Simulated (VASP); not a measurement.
# BaTi8Pb7O24 (P1) in VASP: further runs, part 2 of 2

VASP 6.6.1.

**3. Single point, PBE**

File INCAR:

```
ALGO = Normal
EDIFF = 1E-6
ENCUT = 520
GGA = PE
ISIF = 2
ISMEAR = 0
LASPH = True
LCHARG = False
LREAL = Auto
LWAVE = False
NBANDS = 200
NELM = 80
PREC = Accurate
SIGMA = 0.01
```

File KPOINTS:

```
k-points
0
Gamma
  1 1 1
```

File POSCAR:

```
BaTi8Pb7O24
1.0
    7.9476000000      0.0000000000      0.0000000000
    0.0000000000      7.9476000000      0.0000000000
    0.0000000000      0.0000000000      7.9476000000
Pb Ti O Ba
7 8 24 1
Direct
    1.0008933515      0.9977477477      0.0123433489
    0.9977729126     -0.0131360411      0.5082792289
   -0.0027178016      0.4907896724     -0.0011324173
    1.0049197242      0.4804091801      0.5120162062
    0.5037747244      0.9973576929      1.0209623031
    0.4991821430     -0.0164703810      0.5157154361
    0.4872036841      0.4907393427      0.9993331320
    0.2417459359      0.2428657708      0.2408903317
    0.2343726408      0.2548064825      0.7365368161
    0.2458729679      0.7462756052      0.2453822538
    0.2516357139      0.7494715386      0.7483391212
    0.7410161558      0.2572726358      0.2481378026
    0.7287986310      0.2508178570      0.7446650561
    0.7613115909      0.7528058785      0.2537369772
    0.7522899995      0.7485781871      0.7568699985
    0.2763098294      0.2643565353      0.9838819266
    1.0240449947      0.3153027329      0.2047284715
    0.2529694499      0.0251145000      0.2285847300
    0.2560521415      0.2847526297      0.4886632442
    0.0219059842      0.2976747697      0.7277165434
    0.2445895616      1.0215285118      0.7006014394
    0.2488927475      0.7864764206      0.9768735216
    0.9968921435      0.7847777946      0.2002868791
    0.2897478484      0.5341360914      0.1943228144
    0.2400724747      0.7595626353      0.4745080276
   -0.0077507675      0.7674392269      0.7170089083
    0.2755171372      0.5207484020      0.7252629725
    0.7571090644      0.3316724546     -0.0269515325
    0.5101917560      0.2822990588      0.2235643465
    0.7585560421      1.0403643867      0.2008656701
    0.7630731290      0.2736801047      0.4772258292
    0.5170365897      0.2734913685      0.7064648447
    0.7780336202      1.0288137299      0.7514721425
    0.7445895616      0.7773793346      0.9737279179
    0.5040012079      0.7963032865      0.2320700589
    0.7651743923      0.5340102673      0.2683703256
    0.7554104384      0.8106094922      0.4615858876
    0.4927902763      0.7809779053      0.7044768232
    0.7590845035      0.5325003775      0.6967638029
    0.4971437918      0.5021264281      0.4899592330
```

Potentials or basis: VASP PAW PBE potentials, release 64 (Pb_d, Ti_sv, O, Ba_sv).

The run is started by

```
$ cat potpaw_PBE.64/Pb_d/POTCAR potpaw_PBE.64/Ti_sv/POTCAR potpaw_PBE.64/O/POTCAR potpaw_PBE.64/Ba_sv/POTCAR > POTCAR
$ mpirun -np 1 vasp_gam > vasp.out
```

It took 7.5 min on 1 thread of AMD EPYC 7R13 (Zen 3), shared host; peak memory 0.46 GiB.

It converged, with:

| Quantity | Value |
| --- | --- |
| Free energy | -300.0051 eV |
| Pressure | 11.2 GPa |
| Largest force | 3.103 eV/Å |
| Band gap on the k mesh | 2.30 eV |

Forces on the atoms (eV/Å):
```
Pb  -0.042  0.223 -1.011
Pb   0.218  0.166  0.290
Pb   0.025  1.167 -0.946
Pb  -0.427  1.147 -0.817
Pb  -0.251 -0.070 -0.472
Pb  -0.330  0.890 -0.883
Pb   0.444  0.092 -0.832
Ti   0.659  1.682  0.649
Ti   2.349 -1.621  1.218
Ti   0.245  0.852 -0.066
Ti  -0.739 -0.192  0.936
Ti   0.057  1.033 -0.260
Ti   2.141  0.716  0.643
Ti  -0.958  0.296 -2.463
Ti  -0.028  0.554 -1.417
O    0.049  0.240 -0.964
O   -0.686 -1.660  1.404
O   -0.247 -1.081  0.068
O   -0.125 -0.115 -1.881
O   -2.373 -0.293  0.717
O    0.016  0.243  0.301
O    0.233  0.508 -0.744
O    0.969 -0.480  0.838
O   -1.035 -0.524  1.225
O   -0.206  0.288 -0.526
O    1.146  0.290 -0.068
O   -0.442  0.460  0.626
O   -0.223 -1.272 -0.041
O   -0.031 -0.317  0.345
O    0.574 -0.458 -0.280
O    0.402 -0.672  0.279
O   -1.599 -0.536  0.746
O   -0.255 -0.111 -0.474
O   -0.190 -0.356  1.427
O   -0.143 -0.329  0.063
O   -0.178 -1.253 -0.710
O   -0.063  0.503  2.861
O    0.840 -0.340  0.685
O   -0.171 -0.691  0.264
Ba   0.378  1.020 -0.733
```

Stress tensor (GPa, compression positive):
```
 9.27  0.15 -0.46
 0.15 13.74 -2.58
-0.46 -2.58 10.50
```

Levels at points of the mesh, in eV from the valence-band top:
| k point | band 171 | band 172 | band 173 | band 174 | band 175 | band 176 | band 177 | band 178 |
| --- | --- | --- | --- | --- | --- | --- | --- | --- |
| (0.00, 0.00, 0.00) | -0.64 | -0.50 | -0.12 | 0.00 | 2.30 | 2.36 | 2.50 | 2.51 |

Caveat: the k points lie up to 0.79 Å⁻¹ apart; spin-orbit coupling is left out, which moves the levels of the heavy elements; forces of over 1 eV/Å act on the atoms, so gaps and moduli don't describe the material at rest. A k mesh can miss the band edges.

**4. Single point, PBE**

File INCAR:

```
SYSTEM = BaTi8Pb7O24
ALGO = Normal
EDIFF = 1E-6
ENCUT = 520
GGA = PE
ISIF = 2
ISMEAR = 0
LASPH = .True.
LCHARG = .False.
LREAL = Auto
LWAVE = .False.
NBANDS = 200
NELM = 80
PREC = Accurate
SIGMA = 0.01
```

File KPOINTS:

```
k-points
0
Gamma
  1 1 1
  0 0 0
```

File POSCAR:

```
BaTi8Pb7O24
1.0
    7.9476000000      0.0000000000      0.0000000000
    0.0000000000      7.9476000000      0.0000000000
    0.0000000000      0.0000000000      7.9476000000
Pb Ti O Ba
7 8 24 1
Direct
    1.0015098898      0.9994337913      0.0056872515
    0.9975338467     -0.0112235140      0.5111480195
   -0.0030323620      0.4942246716     -0.0051210428
    1.0013714832      0.4865368161      0.5082163169
    0.4996099451      0.9967789018      1.0185842267
    0.4988046706     -0.0120036237      0.5086692838
    0.4865116513      0.4871156072      0.9953319241
    0.2395440133      0.2567819216      0.2551587901
    0.2632996125      0.2322965424      0.7482384619
    0.2276787961      0.7535482410      0.2531204389
    0.2377950576      0.7475967588      0.7580904927
    0.7456464845      0.2438346167      0.2566435150
    0.7502390659      0.2432054960      0.7640923046
    0.7368513765      0.7494212089      0.2461371987
    0.7461497811      0.7511575822      0.7536237355
    0.2692259298      0.2831169158      0.9900473099
    1.0211636217      0.2510946701      0.2045271529
    0.2832679048      0.0181438422      0.2090442398
    0.2458981328      0.2827897730      0.4909532437
    0.0196285671      0.2711510393      0.7291131914
    0.2655392823      1.0087573607      0.7272509940
    0.2697418088      0.7792415320      0.9852659922
    1.0083295586      0.7907418592      0.2531204389
    0.2423373094      0.5248251044      0.2312144547
    0.2955231768      0.7869293875      0.4822336303
    0.0085686245      0.7846268056      0.7317429161
    0.2277291258      0.5197543913      0.7278172027
    0.7519125271      0.2456590669     -0.0151240626
    0.5217424128      0.2750264231      0.2280562686
    0.7833433993      1.0118903820      0.2362348382
    0.7718430721      0.2826136192      0.4780562686
    0.5048568121      0.2844129045      0.7273139061
    0.7391162112      1.0211636217      0.7017967688
    0.8012859228      0.7803487845      0.9698776989
    0.5079898334      0.7415194524      0.2250868187
    0.7693769188      0.5187981277      0.1996200111
    0.7614122502      0.7471689567      0.4686823695
    0.5106195581      0.7783230158      0.7437842871
    0.7733655443      0.5168730183      0.7425386280
    0.4986536816      0.5277819719      0.4860461020
```

Potentials or basis: VASP PAW PBE potentials, release 64 (Pb_d, Ti_sv, O, Ba_sv).

The run is started by

```
$ cat potpaw_PBE.64/Pb_d/POTCAR potpaw_PBE.64/Ti_sv/POTCAR potpaw_PBE.64/O/POTCAR potpaw_PBE.64/Ba_sv/POTCAR > POTCAR
$ mpirun -np 1 vasp_gam > vasp.out
```

OUTCAR:

```text
SYSTEM = BaTi8Pb7O24
   EDIFF = 1E-6
   ENCUT = 520
   GGA = PE
   ISIF = 2
   ISMEAR = 0
   LASPH = .True.
   LREAL = Auto
   NELM = 80
   PREC = Accurate

 ion  position               nearest neighbor table
   1  0.002  0.999  0.006-  34 2.38  30 2.52  17 2.55  23 2.57  22 2.76  18 2.77  26 2.77  28 2.79
                            21 3.05  10 3.30  11 3.38  13 3.38   8 3.42  12 3.45   9 3.46  14 3.47
   2  0.998  0.989  0.511-  26 2.39  33 2.57  23 2.59  37 2.71  21 2.74  30 2.78  20 2.84  25 2.87
                            31 2.96  10 3.32  11 3.34  15 3.36   9 3.43  13 3.46  12 3.49  14 3.51
   3  0.997  0.494  0.995-  36 2.44  17 2.56  39 2.69  24 2.72  16 2.74  34 2.76  20 2.76  28 2.78
                            27 2.81  13 3.35  11 3.36   8 3.40  15 3.44  10 3.44  12 3.50  14 3.52
   4  0.001  0.487  0.508-  31 2.45  20 2.46  27 2.52  19 2.53  39 2.61  37 2.83  24 2.93  26 2.96
                             8 3.31  11 3.43  10 3.44  12 3.44  13 3.44   9 3.47  15 3.51   3 3.87
   5  0.500  0.997  0.019-  18 2.30  22 2.53  35 2.61  29 2.77  38 2.79  28 2.83  30 2.84  16 2.93
                            21 2.97  34 2.98  14 3.27  12 3.36   9 3.41  10 3.45  13 3.45   8 3.48
   6  0.499  0.988  0.509-  25 2.28  33 2.46  38 2.51  21 2.55  37 2.85  32 2.93  18 2.94  35 2.99
                             9 3.30  15 3.35  14 3.40  11 3.45  12 3.46  13 3.50  10 3.50  40 3.66
   7  0.487  0.487  0.995-  16 2.37  29 2.52  32 2.67  24 2.71  35 2.73  36 2.78  28 2.85  22 2.89
                            27 2.97  39 3.05   9 3.33   8 3.39  13 3.40  11 3.43  14 3.50  12 3.51
   8  0.240  0.257  0.255-  17 1.78  19 1.89  18 1.96  16 2.13  24 2.14  29 2.26   4 3.31   7 3.39
                             3 3.40   1 3.42   5 3.48  40 3.50   2 3.52
   9  0.263  0.232  0.748-  21 1.78  16 1.96  20 1.97  32 1.97  19 2.09  27 2.31   6 3.30   7 3.33
[... 25 lines left out ...]
  28  0.752  0.246  0.985-  13 1.75  12 2.16   3 2.78   1 2.79   5 2.83   7 2.85
  29  0.522  0.275  0.228-  12 1.81   8 2.26   7 2.52   5 2.77  40 2.88
  30  0.783  0.012  0.236-  12 1.87  14 2.12   1 2.52   2 2.78   5 2.84
  31  0.772  0.283  0.478-  12 1.80  13 2.30   4 2.45  40 2.92   2 2.96
  32  0.505  0.284  0.727-   9 1.97  13 2.00   7 2.67  40 2.72   6 2.93
  33  0.739  0.021  0.702-  13 1.83  15 2.19   6 2.46   2 2.57
  34  0.801  0.780  0.970-  15 1.79  14 2.27   1 2.38   3 2.76   5 2.98
  35  0.508  0.742  0.225-  14 1.83  10 2.24   5 2.61  40 2.68   7 2.73   6 2.99
  36  0.769  0.519  0.200-  14 1.89  12 2.24   3 2.44   7 2.78  40 3.13
  37  0.761  0.747  0.469-  14 1.78  15 2.27   2 2.71  40 2.72   4 2.83   6 2.85
  38  0.511  0.778  0.744-  15 1.89  11 2.18   6 2.51   5 2.79  40 2.86
  39  0.773  0.517  0.743-  15 1.88  13 2.19   4 2.61   3 2.69  40 2.99   7 3.05
  40  0.499  0.528  0.486-  25 2.62  35 2.68  37 2.72  32 2.72  19 2.80  38 2.86  24 2.87  29 2.88
                            27 2.89  31 2.92  39 2.99  36 3.13  14 3.21  10 3.36  15 3.40  11 3.47

  LATTYP: Found a simple cubic cell.
 ALAT       =     7.9476000000

  Lattice vectors:

 A1 = (   7.9476000000,   0.0000000000,   0.0000000000)
 A2 = (   0.0000000000,   7.9476000000,   0.0000000000)
 A3 = (   0.0000000000,   0.0000000000,   7.9476000000)

Analysis of symmetry for initial positions (statically):
=====================================================================
 Subroutine PRICEL returns:
 Original cell was already a primitive cell.

 Routine SETGRP: Setting up the symmetry group for a
 simple cubic supercell.

 Subroutine GETGRP returns: Found  1 space group operations
 (whereof  1 operations were pure point group operations)
 out of a pool of 48 trial point group operations.

The static configuration has the point symmetry C_1 .

Analysis of symmetry for dynamics (positions and initial velocities):
=====================================================================
 Subroutine PRICEL returns:
[... 150 lines left out ...]
   NGXF,Y,Z  is equivalent  to a cutoff of  25.10, 25.10, 25.10 a.u.
 SYSTEM =  BaTi8Pb7O24
   PREC   = accura    normal or accurate (medium, high low for compatibility)
   ISTART =      0    job   : 0-new  1-cont  2-samecut
   ICHARG =      2    charge: 1-file 2-atom 10-const
   ISPIN  =      1    spin polarized calculation?
   LNONCOLLINEAR =      F non collinear calculations
   LSORBIT =      F    spin-orbit coupling
   LASPH  =      T    aspherical Exc in radial PAW
   ENCUT  =  520.0 eV  38.22 Ry    6.18 a.u.  14.78 14.78 14.78*2*pi/ulx,y,z
   NELM   =     80;   NELMIN=  2; NELMDL= -5     # of ELM steps
   EDIFF  = 0.1E-05   stopping-criterion for ELM
   LREAL  =      T    real-space projection
   EDIFFG = 0.1E-04   stopping-criterion for IOM
   NSW    =      0    number of steps for IOM
   IBRION =     -1    ionic relax: 0-MD 1-quasi-New 2-CG
   NFREE  =      0    steps in history (QN), initial steepest desc. (CG)
   ISIF   =      2    stress and relaxation
   ISYM   =      2    0-nonsym 1-usesym 2-fastsym
   POTIM  = 0.5000    time-step for ionic-motion
   TEBEG  =    0.0;   TEEND  =   0.0 temperature during run
   PSTRESS=    0.0 pullay stress
   NELECT =     348.0000    total number of electrons
   NUPDOWN=      -1.0000    fix difference up-down
   EMIN   =  10.00;   EMAX   =-10.00  energy-range for DOS
   EFERMI =   0.00;   METHOD = LEGACY
   ISMEAR =     0;   SIGMA  =   0.01  broadening in eV -4-tet -1-fermi 0-gaus
   EFERMI_NEDOS =   21; number of points for ismear=-14 and -15
   IALGO  =     38    algorithm
   IMIX   =      4    mixing-type and parameters
     AMIX     =   0.40;   BMIX     =  1.00
     AMIX_MAG =   1.60;   BMIX_MAG =  1.00
  volume/ion in A,a.u.               =      12.55        84.69
  Fermi-wavevector in a.u.,A,eV,Ry     =   1.448878  2.737983 28.562008  2.099248
  Thomas-Fermi vector in A             =   2.566669
   LORBIT       =      0    0 simple, 1 ext, 2 COOP (PROOUT), +10 PAW based schemes
   GGA     = PE    functional components
   LHFCALC =     F    Hartree Fock is set to
   AEXX    =    0.0000 exact exchange contribution
   IVDW    =     0    specifies the selected vdW correction
   LEPSILON=     F    determine dielectric tensor
   LRPA    =     F    only Hartree local field effects (RPA)
 non-spin polarized calculation
 Gauss-broadening in eV      SIGMA  =   0.01
  energy-cutoff  :      520.00
  volume of cell :      502.00
 maximum number of plane-waves:      6759
 NGX is ok and might be reduce to    60
   NGX = 29   NGY = 29   NGZ = 29

 number of electron     348.0000009 magnetization

 Free energy of the ion-electron system (eV)
  ---------------------------------------------------
  ext. energy  EPLUGINS =         0.00000000
  ---------------------------------------------------
  free energy    TOTEN  =      -300.59957008 eV

  energy without entropy =     -300.59957008  energy(sigma->0) =     -300.59957008

 E-fermi :   6.0689     XC(G=0): -11.3939

 val. band max:        5.9899938823   @ k =   0.0000   0.0000   0.0000
 cond. band min:       8.2855596501   @ k =   0.0000   0.0000   0.0000
 fundamental gap:      2.2955657678
 Fermi energy:         6.0689194389

 k-point     1 :       0.0000    0.0000    0.0000
  band No.  band energies     occupation
      1     -50.8823      2.00000
      2     -50.8597      2.00000
      3     -50.8285      2.00000
      4     -50.7704      2.00000
      5     -50.6914      2.00000
      6     -50.6505      2.00000
[... 178 lines left out ...]
    185       9.1467      0.00000
    186       9.2571      0.00000
 [bands above 186 left out]

------------------------ aborting loop because EDIFF is reached ----------------------------------------

  FORCE on cell =-STRESS in cart. coord.  units (eV):
  Direction    XX          YY          ZZ          XY          YZ          ZX
  --------------------------------------------------------------------------------------
  -------------------------------------------------------------------------------------
  Total       22.9684472     22.1793462     23.9086651      2.6961570     -3.2630623     -3.3725800
  in kB       73.3051039     70.7866434     76.3058630      8.6049382    -10.4142488    -10.7637808
  external PRESSURE =      73.4658701 kB  Pullay stress =       0.0000000 kB

 VOLUME and BASIS-vectors are now :
 -----------------------------------------------------------------------------
  energy-cutoff  :      520.00
  volume of cell :      502.00
      direct lattice vectors                 reciprocal lattice vectors
     7.947600000  0.000000000  0.000000000     0.125824148  0.000000000  0.000000000
     0.000000000  7.947600000  0.000000000     0.000000000  0.125824148  0.000000000
     0.000000000  0.000000000  7.947600000     0.000000000  0.000000000  0.125824148

 POSITION                                       TOTAL-FORCE (eV/Angst)
 -----------------------------------------------------------------------------------
      0.01200      7.94310      0.04520         0.191035      0.106440      0.238055
      7.92800      7.85840      4.06240        -0.258709      0.429435     -0.111948
      7.92350      3.92790      7.90690        -0.013970     -0.200522     -0.150906
      0.01090      3.86680      4.03910        -0.280173     -0.152699      0.507673
      3.97070      7.92200      0.14770        -0.315432     -0.178884     -0.194217
      3.96430      7.85220      4.04270         0.015459      0.587295     -0.075416
[... 32 lines left out ...]
      6.14640      4.10790      5.90140        -0.360164      0.329904     -0.241055
      3.96310      4.19460      3.86290         0.102380     -1.551800      0.661513
 -----------------------------------------------------------------------------------
    total drift:                               -0.001529     -0.020188     -0.007364

  FREE ENERGIE OF THE ION-ELECTRON SYSTEM (eV)
  ---------------------------------------------------
  free  energy   TOTEN  =      -300.5995700845 eV

  energy  without entropy=     -300.5995700845  energy(sigma->0) =     -300.59957008
```

It took 12 min on 1 thread of AMD EPYC 7R13 (Zen 3), shared host; peak memory 0.46 GiB.

What came out:

- Free energy: -300.5996 eV
- Pressure: 7.3 GPa
- Largest force: 1.861 eV/Å
- Band gap on the k mesh: 2.30 eV

Forces in eV/Å, atoms in the order of the input:
```
Pb   0.191  0.106  0.238
Pb  -0.259  0.429 -0.112
Pb  -0.014 -0.201 -0.151
Pb  -0.280 -0.153  0.508
Pb  -0.315 -0.179 -0.194
Pb   0.015  0.587 -0.075
Pb   0.045  0.063  0.145
Ti   0.538 -1.434 -0.120
Ti  -0.853  1.192  1.147
Ti   1.193  0.645 -0.197
Ti   0.444 -0.434  0.157
Ti   0.291  0.110  0.095
Ti  -0.437  0.293 -1.478
Ti   0.702 -0.488 -1.020
Ti  -0.127 -0.794  0.336
O    0.200 -0.112 -1.308
O   -0.786  0.419  0.359
O   -0.408  0.721  1.007
O    0.446 -0.354 -1.186
O   -0.842 -0.626  0.545
O    0.175  0.480 -0.119
O   -0.646 -0.585  0.151
O    0.275 -0.130 -0.444
O    0.395 -0.659  0.161
O   -1.439 -0.677 -0.243
O    0.085  0.547 -0.825
O    0.927  0.998 -0.069
O    0.550  0.197  0.015
O   -0.846  0.155  0.062
O   -1.111  0.120 -0.092
O    0.252  0.302 -0.004
O    0.476 -0.045  0.037
O    0.862 -0.175  0.100
O   -0.732  0.113  1.033
O    0.494  0.935 -0.500
O    0.335 -0.074  0.330
O   -0.085  0.363  1.521
O    0.547 -0.437 -0.228
O   -0.360  0.330 -0.241
Ba   0.102 -1.552  0.662
```

Levels at points of the mesh, in eV from the valence-band top:
```
           k point  band 171  band 172  band 173  band 174  band 175  band 176  band 177  band 178
(0.00, 0.00, 0.00)     -0.55     -0.38     -0.04      0.00      2.30      2.41      2.56      2.58
```

Caveat: the k points lie up to 0.79 Å⁻¹ apart; spin-orbit coupling is left out, which moves the levels of the heavy elements; forces of over 1 eV/Å act on the atoms, so gaps and moduli don't describe the material at rest. A k mesh can miss the band edges.

**5. Summary**

| cell | gap on the mesh (eV) | pressure (GPa) | largest force (eV/Å) |
| --- | --- | --- | --- |
| as given, atomic positions A | 2.13 | 6.2 | 2.62 |
| as given, atomic positions B | 2.30 | 11.2 | 3.10 |
| as given, atomic positions C | 2.30 | 7.3 | 1.86 |

Alike in all rows: task single point; level PBE; potentials or basis VASP PAW PBE potentials, release 64 (Pb_d, Ti_sv, O, Ba_sv); no spin polarisation; k mesh 1 × 1 × 1; cutoff (eV) 520; smearing gaussian 0.01 eV.

Caveats: all runs use coarse meshes; spin-orbit coupling is left out, which moves the levels of the heavy elements; forces of over 1 eV/Å act on the atoms, so gaps and moduli don't describe the material at rest.

Absolute energies hang on the potentials; compare differences alone.
